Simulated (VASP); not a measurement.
# MnI₂: spin and orbital moments with spin-orbit coupling

MnI₂, sheet, 3 atoms in the cell. PBEsol, DFT+U, spin-orbit coupling; PAW potentials I, Mn_pv (PBE set).

U: 4 eV on Mn d; LDAUTYPE: 2.

## Input

INCAR:
```
SYSTEM = MnI2
PREC = Accurate
ENCUT = 600
EDIFF = 1E-7
NELM = 200
ALGO = All
ISMEAR = 0
SIGMA = 0.02
LREAL = .False.
LASPH = .True.
LMAXMIX = 4
LORBIT = 11
LWAVE = .False.
LCHARG = .False.
GGA = PS
GGA_COMPAT = .False.
ISYM = -1
LSORBIT = .True.
LORBMOM = .True.
MAGMOM = 0 0 0 0 0 0 5 0 0
NBANDS = 45
AMIX = 0.2
BMIX = 1E-4
AMIX_MAG = 0.8
BMIX_MAG = 1E-4
LDAU = .True.
LDAUTYPE = 2
LDAUL = -1 2
LDAUU = 0 4
LDAUJ = 0 0
LDAUPRINT = 1
```

KPOINTS:
```
Automatic mesh
0
Gamma
  8 8 1
  0 0 0
```

POSCAR:
```
MnI2
1.0
    4.1600000000      0.0000000000      0.0000000000
   -2.0800000000     -3.6026656797      0.0000000000
    0.0000000000      0.0000000000    -19.4100000000
I Mn
2 1
Direct
    0.0000000000      0.0000000000      0.5878413189
    0.6666666666      0.3333333334      0.4121586811
    0.3333333333      0.6666666667      0.5000000000
```

Commands:
```
cat potpaw_PBE.64/I/POTCAR potpaw_PBE.64/Mn_pv/POTCAR > POTCAR
mpirun -np 8 vasp_ncl > vasp.out
```

## Result

- Sizes of the spin moments (muB): 0.04, 0.04, 4.59
- Orbital moments along the spin (muB): -0.001, -0.001, 0.011

VASP 6.6.1 took 421 s on 8 cores (Intel Xeon 6975P-C (Granite Rapids)), a shared host.
